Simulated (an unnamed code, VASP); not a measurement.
# Mo2C: VASP beside the unnamed code, part 2 of 2

Aim: how closely do two programs agree when they are given the same cell, functional and k mesh? The cell is taken from a series of runs on this material, whose earlier steps may have relaxed, scaled, displaced or heated it; both programs get it as it stands.

VASP 6.6.1 and the unnamed code.

So far: The starting structure; the unnamed code: zone-centre phonons, PBEsol.

### Step 3. VASP: zone-centre phonons, PBEsol

Level of this step: PBEsol; plane waves and PAW (C, Mo_sv) (VASP).

The same cell, functional, mesh and smearing now go to VASP, with its own data sets.

Lines of VASP's logs that name or quote its potential files are left out.

File INCAR:

```
SYSTEM = Mo2C
PREC = Accurate
ENCUT = 600
EDIFF = 1E-08
NELM = 120
ISMEAR = 1
SIGMA = 0.2
LREAL = .FALSE.
ALGO = Normal
GGA = PS
NBANDS = 22
LASPH = .TRUE.
LORBIT = 11
LWAVE = .FALSE.
LCHARG = .FALSE.
ISIF = 2
IBRION = 8
GGA_COMPAT = .FALSE.
NELMDL = -8
KPAR = 2
```

File POSCAR:

```
Mo2C
1.0
    2.9894979163      0.0000000000      0.0000000000
   -1.4947489582      2.5889811401      0.0000000000
    0.0000000000      0.0000000000     28.6000000000
C Mo
1 2
Direct
    0.0000000000      0.0000000000      0.3496503497
    0.3333333333      0.6666666667      0.3895776778
    0.6666666667      0.3333333333      0.3097230216
```

File KPOINTS:

```
Automatic mesh
0
Gamma
18 18 1
0 0 0
```

PAW data sets: C and Mo_sv (PBE family, release 64).

On the command line:

```bash
$ mpirun -np 2 vasp_std
```

Numbers of over 12 decimals in the logs are rounded to 6 here.

Output:

```text
[banner, memory and clock lines left out]
running    2 mpi-ranks, on    1 nodes
 distrk:  each k-point on    1 cores,    2 groups
 distr:  one band on    1 cores,    1 groups

 POSCAR found type information on POSCAR C Mo
 POSCAR found :  2 types and       3 ions
|                                                                             |
|               ----> ADVICE to this user running VASP <----                  |
|                                                                             |
|     You enforced a specific xc type in the INCAR file but a different       |
|     [... a line on the potential file left out ...]
|     I HOPE YOU KNOW WHAT YOU ARE DOING!                                     |
|                                                                             |

 LDA part: xc-table for (Slater+PW92), standard interpolation
 POSCAR, INCAR and KPOINTS ok, starting setup
 FFT: planning ... GRIDC
 FFT: planning ... GRID_SOFT
 FFT: planning ... GRID
 WAVECAR not read
 entering main loop
       N       E                     dE             d eps       ncg     rms          rms(c)
DAV:   1     0.271110734389E+03    0.27111E+03   -0.19197E+04  2236   0.130E+03
DAV:   2    -0.217954081688E+02   -0.29291E+03   -0.28501E+03  2194   0.332E+02
DAV:   3    -0.354727826974E+02   -0.13677E+02   -0.13053E+02  1988   0.648E+01
DAV:   4    -0.359354318076E+02   -0.46265E+00   -0.44964E+00  2116   0.107E+01
DAV:   5    -0.359482727158E+02   -0.12841E-01   -0.12816E-01  1956   0.157E+00
DAV:   6    -0.359488818187E+02   -0.60910E-03   -0.60897E-03  2262   0.284E-01
DAV:   7    -0.359488858322E+02   -0.40136E-05   -0.40136E-05  1998   0.279E-02
DAV:   8    -0.359488859872E+02   -0.15498E-06   -0.15476E-06  2270   0.418E-03    0.375E+01
DAV:   9    -0.308702461399E+02    0.50786E+01   -0.27370E+01  1778   0.340E+01    0.694E+00
DAV:  10    -0.306976680603E+02    0.17258E+00   -0.11956E+00  1904   0.822E+00    0.474E+00
DAV:  11    -0.306514743410E+02    0.46194E-01   -0.19013E-01  1994   0.244E+00    0.459E-01
DAV:  12    -0.306477085553E+02    0.37658E-02   -0.16983E-02  1952   0.689E-01    0.206E-01
DAV:  13    -0.306475015458E+02    0.20701E-03   -0.19127E-03  2024   0.338E-01    0.844E-02
DAV:  14    -0.306477820591E+02   -0.28051E-03   -0.18751E-04  2114   0.631E-02    0.447E-02
[...]
DAV:  21    -0.306491701805E+02   -0.62451E-05   -0.88356E-08  1904   0.101E-03    0.645E-04
DAV:  22    -0.306491903462E+02   -0.20166E-04   -0.89126E-07  1584   0.168E-03    0.455E-04
DAV:  23    -0.306491965295E+02   -0.61832E-05   -0.26086E-07  1650   0.116E-03    0.410E-04
DAV:  24    -0.306491986813E+02   -0.21518E-05   -0.62995E-08  1616   0.664E-04    0.652E-05
DAV:  25    -0.306491992015E+02   -0.52020E-06   -0.10713E-08  1406   0.230E-04    0.272E-05
DAV:  26    -0.306491993519E+02   -0.15044E-06   -0.27184E-09  1290   0.120E-04    0.123E-05
DAV:  27    -0.306491993800E+02   -0.28068E-07   -0.32621E-10  1260   0.728E-05    0.124E-05
DAV:  28    -0.306491993817E+02   -0.16794E-08    0.33700E-10  1204   0.431E-05
   1 F= -.30649199E+02 E0= -.30648605E+02  d E =-.178376E-02
 Linear response reoptimize wavefunctions to high precision
DAV:   1    -0.306491993809E+02    0.77489E-09    0.41295E-10  1228   0.232E-05
DAV:   2    -0.306491993808E+02    0.11642E-09    0.45763E-10  1186   0.901E-06
DAV:   3    -0.306491993808E+02   -0.76398E-10    0.46397E-10  1132   0.416E-06
 Linear response DOF=           4
 Linear response progress:
  Degree of freedom:   1/  4
       N       E                     dE             d eps       ncg     rms          rms(c)
RMM:   1    -0.127235717511E+00   -0.12724E+00    0.12640E-02  8663   0.187E+00
RMM:   2    -0.116266982593E+00    0.10969E-01   -0.12532E-02  6171   0.465E-01    0.306E-01
RMM:   3    -0.116641558766E+00   -0.37458E-03   -0.17488E-03  6257   0.190E-01    0.164E-01
RMM:   4    -0.117541865301E+00   -0.90031E-03   -0.81715E-04  6357   0.137E-01    0.198E-02
RMM:   5    -0.117415540190E+00    0.12633E-03   -0.47690E-05  6586   0.376E-02    0.468E-03
RMM:   6    -0.117410536466E+00    0.50037E-05   -0.54781E-06  7487   0.925E-03    0.188E-03
RMM:   7    -0.117404329086E+00    0.62074E-05   -0.35685E-07  6574   0.245E-03    0.385E-04
RMM:   8    -0.117409383810E+00   -0.50547E-05   -0.49610E-08  7401   0.948E-04    0.160E-04
RMM:   9    -0.117409816728E+00   -0.43292E-06   -0.26864E-09  7575   0.287E-04    0.226E-05
RMM:  10    -0.117410046083E+00   -0.22935E-06    0.12207E-09  7214   0.779E-05    0.941E-06
RMM:  11    -0.117410002984E+00    0.43099E-07    0.31899E-09  7576   0.287E-05    0.558E-06
RMM:  12    -0.117410043687E+00   -0.40703E-07   -0.73480E-10  7298   0.114E-05    0.828E-07
RMM:  13    -0.117410035066E+00    0.86204E-08   -0.41206E-10  6696   0.397E-06    0.307E-07
 first order change of Fermi-energy   0.24081E-02
 force on displaced ion       1 direction 1 : -17.423   0.000   0.000
 Linear response progress:
  Degree of freedom:   2/  4
       N       E                     dE             d eps       ncg     rms          rms(c)
RMM:   1    -0.151617723153E+00   -0.15162E+00    0.45603E-02  4010   0.191E+00
RMM:   2    -0.141358125825E+00    0.10260E-01   -0.11969E-02  2474   0.514E-01    0.644E-01
RMM:   3    -0.143049252815E+00   -0.16911E-02   -0.39906E-03  2347   0.334E-01    0.543E-01
RMM:   4    -0.145644253184E+00   -0.25950E-02   -0.83003E-03  2745   0.384E-01    0.359E-01
RMM:   5    -0.142100883270E+00    0.35434E-02   -0.23341E-03  2451   0.225E-01    0.353E-02
RMM:   6    -0.141983626552E+00    0.11726E-03   -0.79977E-05  2598   0.459E-02    0.933E-03
RMM:   7    -0.141955156030E+00    0.28471E-04   -0.71521E-06  2720   0.111E-02    0.241E-03
RMM:   8    -0.141945273056E+00    0.98830E-05   -0.86397E-07  2682   0.356E-03    0.669E-04
RMM:   9    -0.141943544666E+00    0.17284E-05    0.18945E-07  2694   0.119E-03    0.254E-04
RMM:  10    -0.141944338515E+00   -0.79385E-06    0.70226E-08  2873   0.406E-04    0.136E-04
RMM:  11    -0.141944076727E+00    0.26179E-06    0.57329E-08  2714   0.175E-04    0.380E-05
RMM:  12    -0.141944108607E+00   -0.31879E-07    0.12283E-08  2532   0.113E-04    0.369E-05
RMM:  13    -0.141944112467E+00   -0.38600E-08    0.26412E-09  2588   0.580E-05    0.114E-05
 first order change of Fermi-energy  -0.53484E-02
 force on displaced ion       1 direction 3 :  -0.000  -0.000 -17.888
 Linear response progress:
  Degree of freedom:   3/  4
       N       E                     dE             d eps       ncg     rms          rms(c)
RMM:   1    -0.759193217708E+00   -0.75919E+00    0.37470E+00  7408   0.208E+01
RMM:   2    -0.552254966173E+00    0.20694E+00   -0.30683E-01 10445   0.396E+00    0.219E-01
RMM:   3    -0.551111423212E+00    0.11435E-02   -0.11404E-02 14546   0.619E-01    0.128E-01
RMM:   4    -0.549687200892E+00    0.14242E-02   -0.18430E-03 15585   0.228E-01    0.393E-02
RMM:   5    -0.549583456556E+00    0.10374E-03   -0.29867E-04 16722   0.764E-02    0.787E-03
RMM:   6    -0.549691546516E+00   -0.10809E-03   -0.17895E-04 15215   0.300E-02    0.643E-03
RMM:   7    -0.549709343513E+00   -0.17797E-04   -0.24414E-04 15336   0.154E-02    0.305E-03
RMM:   8    -0.549806661246E+00   -0.97318E-04   -0.19590E-04 13700   0.122E-02    0.131E-03
RMM:   9    -0.549798925989E+00    0.77353E-05   -0.10270E-04 14783   0.549E-03    0.201E-04
RMM:  10    -0.549798552913E+00    0.37308E-06   -0.68515E-05 17044   0.288E-03    0.138E-04
RMM:  11    -0.549798562694E+00   -0.97809E-08   -0.43967E-05 15684   0.167E-03    0.105E-04
RMM:  12    -0.549800137270E+00   -0.15746E-05   -0.28087E-05 15435   0.112E-03    0.537E-05
RMM:  13    -0.549801767887E+00   -0.16306E-05   -0.17525E-05 15798   0.727E-04    0.197E-05
RMM:  14    -0.549802569799E+00   -0.80191E-06   -0.10814E-05 15969   0.462E-04    0.656E-06
[...]
RMM:  21    -0.549803000630E+00   -0.10914E-06   -0.59972E-07 13745   0.319E-05    0.429E-06
RMM:  22    -0.549803006990E+00   -0.63593E-08   -0.38788E-07 15870   0.192E-05    0.455E-06
RMM:  23    -0.549803043997E+00   -0.37007E-07   -0.26410E-07 15149   0.146E-05    0.307E-06
RMM:  24    -0.549803055221E+00   -0.11224E-07   -0.17040E-07 14207   0.977E-06    0.275E-06
RMM:  25    -0.549803054602E+00    0.61855E-09   -0.11941E-07  9021   0.679E-06    0.284E-06
RMM:  26    -0.549803083373E+00   -0.28771E-07   -0.82640E-08 15766   0.682E-06    0.125E-06
RMM:  27    -0.549803095979E+00   -0.12606E-07   -0.53586E-08 12995   0.454E-06    0.751E-07
RMM:  28    -0.549803098706E+00   -0.27270E-08   -0.37738E-08  8486   0.334E-06    0.714E-07
 first order change of Fermi-energy   0.35729E-03
 force on displaced ion       2 direction 1 :  -9.280   0.002   0.000
 Linear response progress:
  Degree of freedom:   4/  4
       N       E                     dE             d eps       ncg     rms          rms(c)
RMM:   1    -0.999722928544E+00   -0.99972E+00    0.38579E+00  1697   0.210E+01
RMM:   2    -0.789027734335E+00    0.21070E+00   -0.32784E-01  2357   0.404E+00    0.576E-01
RMM:   3    -0.789378864449E+00   -0.35113E-03   -0.73014E-03  2969   0.577E-01    0.342E-01
RMM:   4    -0.795716329365E+00   -0.63375E-02   -0.98213E-03  3021   0.478E-01    0.554E-01
RMM:   5    -0.787997652908E+00    0.77187E-02   -0.33772E-03  2533   0.290E-01    0.527E-02
RMM:   6    -0.788041797335E+00   -0.44144E-04   -0.40505E-04  3064   0.866E-02    0.168E-02
RMM:   7    -0.788092503166E+00   -0.50706E-04   -0.72561E-05  3329   0.291E-02    0.675E-03
RMM:   8    -0.788135429724E+00   -0.42927E-04   -0.10080E-05  3267   0.120E-02    0.238E-03
RMM:   9    -0.788154681842E+00   -0.19252E-04   -0.48991E-06  3428   0.613E-03    0.857E-04
RMM:  10    -0.788150434163E+00    0.42477E-05   -0.30729E-06  3320   0.247E-03    0.455E-04
RMM:  11    -0.788149800153E+00    0.63401E-06   -0.55125E-07  3268   0.127E-03    0.130E-04
RMM:  12    -0.788150931375E+00   -0.11312E-05   -0.97811E-07  3171   0.795E-04    0.132E-04
RMM:  13    -0.788150555988E+00    0.37539E-06   -0.83847E-07  3139   0.476E-04    0.541E-05
RMM:  14    -0.788151586201E+00   -0.10302E-05   -0.38532E-07  3090   0.372E-04    0.350E-05
RMM:  15    -0.788151916642E+00   -0.33044E-06   -0.27303E-07  3585   0.208E-04    0.228E-05
RMM:  16    -0.788151875452E+00    0.41190E-07   -0.24917E-07  3328   0.114E-04    0.920E-06
RMM:  17    -0.788151909245E+00   -0.33793E-07   -0.10820E-07  3366   0.799E-05    0.791E-06
RMM:  18    -0.788151953190E+00   -0.43946E-07   -0.10317E-07  3247   0.555E-05    0.254E-06
RMM:  19    -0.788151970263E+00   -0.17072E-07   -0.40102E-08  3261   0.383E-05    0.327E-06
RMM:  20    -0.788151993439E+00   -0.23176E-07   -0.31870E-08  3100   0.261E-05    0.997E-07
RMM:  21    -0.788152000815E+00   -0.73764E-08   -0.52882E-09  2884   0.159E-05    0.785E-07
 first order change of Fermi-energy  -0.75118E+00
 force on displaced ion       2 direction 3 :  -0.000   0.000 -14.808
 Linear response finished
```

OUTCAR, selected parts (step 3):

```text
ion  position               nearest neighbor table
   1  0.000  0.000  0.350-   2 2.07   3 2.07   3 2.07   2 2.07   3 2.07   2 2.07
   2  0.333  0.667  0.390-   1 2.07   1 2.07   1 2.07   3 2.86   3 2.86   3 2.86
   3  0.667  0.333  0.310-   1 2.07   1 2.07   1 2.07   2 2.86   2 2.86   2 2.86

  LATTYP: Found a hexagonal cell.
 ALAT       =     2.9894979163
 C/A-ratio  =     9.5668238616

 Subroutine GETGRP returns: Found 12 space group operations
 (whereof  6 operations were pure point group operations)

The static configuration has the point symmetry C_3v.
 The point group associated with its full space group is D_3d.

 Found     37 irreducible k-points:

   k-points           NKPTS =     37   k-points in BZ     NKDIM =     37   number of bands    NBANDS=     22

   dimension x,y,z NGX =    24 NGY =   24 NGZ =  240
   dimension x,y,z NGXF=    48 NGYF=   48 NGZF=  480

   ENCUT  =  600.0 eV  44.10 Ry    6.64 a.u.   5.97  5.97 57.12*2*pi/ulx,y,z

   NELECT =      32.0000    total number of electrons

 k-points in reciprocal lattice and weights: Automatic mesh
   0.00000000  0.00000000  0.00000000       0.003
   0.05555556  0.00000000  0.00000000       0.019
   0.11111111  0.00000000  0.00000000       0.019
   0.16666667  0.00000000  0.00000000       0.019
   0.22222222  0.00000000  0.00000000       0.019
   0.27777778  0.00000000  0.00000000       0.019
   0.33333333  0.00000000  0.00000000       0.019
   0.38888889  0.00000000  0.00000000       0.019
   0.44444444  0.00000000  0.00000000       0.019
[...]
0.33333333  0.27777778  0.00000000       0.037
   0.33333333  0.33333333  0.00000000       0.006

 average (electrostatic) potential at core
       1 -57.8008       2 -83.7683       3 -83.7683

  Total       -0.4694882     -0.4694882      0.0377198      0.0000000     -0.0000000      0.0000000
  in kB       -3.3981467     -3.3981467      0.2730149      0.0000000     -0.0000000      0.0000000
  external PRESSURE =      -2.1744262 kB  Pullay stress =       0.0000000 kB

  energy-cutoff  :      600.00
  volume of cell :      221.36
      direct lattice vectors                 reciprocal lattice vectors
     2.989497916  0.000000000  0.000000000     0.334504331  0.193126165  0.000000000
    -1.494748958  2.588981140  0.000000000     0.000000000  0.386252331  0.000000000
     0.000000000  0.000000000 28.600000000     0.000000000  0.000000000  0.034965035

 POSITION                                       TOTAL-FORCE (eV/Angst)
 -----------------------------------------------------------------------------------
      0.00000      0.00000     10.00000         0.000000      0.000000     -0.000000
     -0.00000      1.72599     11.14192        -0.000000     -0.000000      0.036311
      1.49475      0.86299      8.85808         0.000000      0.000000     -0.036311
 -----------------------------------------------------------------------------------
    total drift:                               -0.000000      0.000000      0.000006

 Eigenvectors and eigenvalues of the dynamical matrix
 ----------------------------------------------------

   1 f  =   19.665603 THz   123.562626 2PiTHz  655.973898 cm-1    81.330361 meV
             X         Y         Z           dx          dy          dz
      0.000000  0.000000 10.000000    -0.000000    0.000000    0.970130
     -0.000000  1.725987 11.141922     0.000000   -0.000000   -0.171533
      1.494749  0.862994  8.858078     0.000000   -0.000000   -0.171533

   2 f  =   19.409811 THz   121.955440 2PiTHz  647.441608 cm-1    80.272493 meV
             X         Y         Z           dx          dy          dz
      0.000000  0.000000 10.000000     0.519604   -0.819154    0.000000
     -0.000000  1.725987 11.141922    -0.091999    0.145036   -0.000000
      1.494749  0.862994  8.858078    -0.091999    0.145036   -0.000000

   3 f  =   19.409811 THz   121.955440 2PiTHz  647.441608 cm-1    80.272493 meV
             X         Y         Z           dx          dy          dz
      0.000000  0.000000 10.000000    -0.819154   -0.519604    0.000000
     -0.000000  1.725987 11.141922     0.145036    0.091999   -0.000000
      1.494749  0.862994  8.858078     0.145036    0.091999    0.000000

   4 f  =    7.258412 THz    45.605949 2PiTHz  242.114569 cm-1    30.018367 meV
             X         Y         Z           dx          dy          dz
      0.000000  0.000000 10.000000     0.000000    0.000000   -0.000000
     -0.000000  1.725987 11.141922    -0.000000   -0.000000   -0.707107
      1.494749  0.862994  8.858078     0.000000    0.000000    0.707107

   5 f  =    5.005513 THz    31.450566 2PiTHz  166.965941 cm-1    20.701129 meV
             X         Y         Z           dx          dy          dz
      0.000000  0.000000 10.000000    -0.000000    0.000000   -0.000000
     -0.000000  1.725987 11.141922     0.378761   -0.597110   -0.000000
      1.494749  0.862994  8.858078    -0.378761    0.597110    0.000000

   6 f  =    5.005513 THz    31.450566 2PiTHz  166.965941 cm-1    20.701129 meV
             X         Y         Z           dx          dy          dz
      0.000000  0.000000 10.000000     0.000000    0.000000   -0.000000
     -0.000000  1.725987 11.141922    -0.597110   -0.378761   -0.000000
      1.494749  0.862994  8.858078     0.597110    0.378761   -0.000000

   7 f/i=    0.002576 THz     0.016186 2PiTHz    0.085928 cm-1     0.010654 meV
             X         Y         Z           dx          dy          dz
      0.000000  0.000000 10.000000    -0.000000   -0.000000    0.242585
     -0.000000  1.725987 11.141922    -0.000000   -0.000000    0.685986
      1.494749  0.862994  8.858078    -0.000000   -0.000000    0.685986

   8 f/i=    0.003685 THz     0.023151 2PiTHz    0.122906 cm-1     0.015238 meV
             X         Y         Z           dx          dy          dz
      0.000000  0.000000 10.000000    -0.199177   -0.139021   -0.000000
     -0.000000  1.725987 11.141922    -0.562471   -0.392591   -0.000000
      1.494749  0.862994  8.858078    -0.562471   -0.392591   -0.000000

   9 f/i=    0.003685 THz     0.023151 2PiTHz    0.122906 cm-1     0.015238 meV
             X         Y         Z           dx          dy          dz
      0.000000  0.000000 10.000000     0.139021   -0.199177   -0.000000
     -0.000000  1.725987 11.141922     0.392591   -0.562471   -0.000000
      1.494749  0.862994  8.858078     0.392591   -0.562471   -0.000000

 ELASTIC MODULI CONTR FROM IONIC RELAXATION (kBar)
 Direction    XX          YY          ZZ          XY          YZ          ZX
 --------------------------------------------------------------------------------
 XX        -346.7106   -344.8856   -366.2426      0.0000     -9.9231      0.0000
 YY        -344.8856   -346.7106   -366.2426      0.0000      9.9231     -0.0000
 ZZ        -366.2426   -366.2426   -387.8958      0.0000     -0.0000      0.0000
 XY           0.0000      0.0000      0.0000     -0.9125     -0.0000    -11.9738
 YZ          -9.9231      9.9231     -0.0000     -0.0000   -107.9069      0.0000
 ZX           0.0000     -0.0000      0.0000    -11.9738      0.0000   -157.1145
 --------------------------------------------------------------------------------
```

### Step 4. Differences

Known differences besides the potentials themselves: the unnamed code cuts the interaction across the vacuum, VASP repeats the sheet without a dipole correction; the cutoff is 420 eV in the unnamed code and 600 eV in VASP; the unnamed code makes its cores anew for this functional, VASP keeps those of its PBE data sets. Total energies have different zeros and are not compared.

The two programs side by side:

| quantity | unnamed code | VASP | difference |
| --- | --- | --- | --- |
| optical mode 1 to 2 (cm⁻¹) | 164.4 | 167.0 | -1.55 % |
| optical mode 3 (cm⁻¹) | 240.5 | 242.1 | -0.68 % |
| optical mode 4 to 5 (cm⁻¹) | 646.8 | 647.4 | -0.10 % |
| optical mode 6 (cm⁻¹) | 655.6 | 656.0 | -0.06 % |

Modes are paired by rising frequency, not by their patterns, so a pair may set unlike modes beside each other; they are those without the splitting of longitudinal modes. Where the cell holds vacuum, a pressure given here is an average over it and none of the material.

### Step 5. What came out

| Quantity | Value |
| --- | --- |
| r.m.s. difference of the optical zone-centre modes, each program's sorted by frequency (zone-centre phonons, PBEsol) | 1.7 cm⁻¹ |
| difference in optical mode 1 to 2 (zone-centre phonons, PBEsol) | -1.6 % |

What this shows: The r.m.s. difference of the optical zone-centre modes, each program's sorted by frequency is 1.7 cm⁻¹ (zone-centre phonons, PBEsol). Among the rows given in per cent, the largest difference of the zone-centre phonons, PBEsol pair is in optical mode 1 to 2, -1.6 %. Such differences can come from data sets, numerical settings and the points named under the comparisons, not from the functional's error against experiment.

[Lines on the potential files, build, host, timing and source positions are cut from VASP's logs without a mark.]

[Logs are printed without paths, hosts, clocks, repeated set-up lines and the standing remarks that a program may print on its own settings, such as how far it seeks lower states.]

[Hosts, paths, dates, database ids (printed as entryN), source tags and the programs' standing remarks are cut or masked in the printed files.]

[VASP runs that did not converge can be left out without a line of their own.]
